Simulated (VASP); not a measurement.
A cell of Eu (bcc) near equilibrium:

```yaml
crystal:
  lattice:
    - [-2.22764, 2.22764, 2.22764]
    - [2.22764, -2.22764, 2.22764]
    - [2.22764, 2.22764, -2.22764]
  atoms:
    - { symbol: Eu, position: [0.00000, 0.00000, 0.00000] }
```

These are PBE GGA, VASP's PBE PAW potentials (set 64) (plane waves; VASP) values and carry that method's errors.

The 4f electrons are frozen in the core of the lanthanide potential, so the 4f levels and their magnetism are missing.

```
run               ΔE (meV/atom)   σxx   σyy   σzz  largest shear component, with its sign (GPa)  largest force (eV/Å)
----------------  -------------  ----  ----  ----  --------------------------------------------  --------------------
as it is                    0.0  0.00  0.00  0.00                                          0.00                 0.000
after one change            7.8  0.97  0.67  0.97                                          0.00                 0.000
```
Stress is in GPa, positive when the cell is compressed.

**Question.** What was changed between the two runs?
A) biaxial strain of -3.0 % in the xz plane
B) biaxial strain of -0.5 % in the yz plane
C) uniaxial strain of -1.0 % along z
D) biaxial strain of +3.0 % in the xz plane

**Answer.** A, biaxial strain of -3.0 % in the xz plane

The crystal is elemental Eu in the bcc structure, a metal.
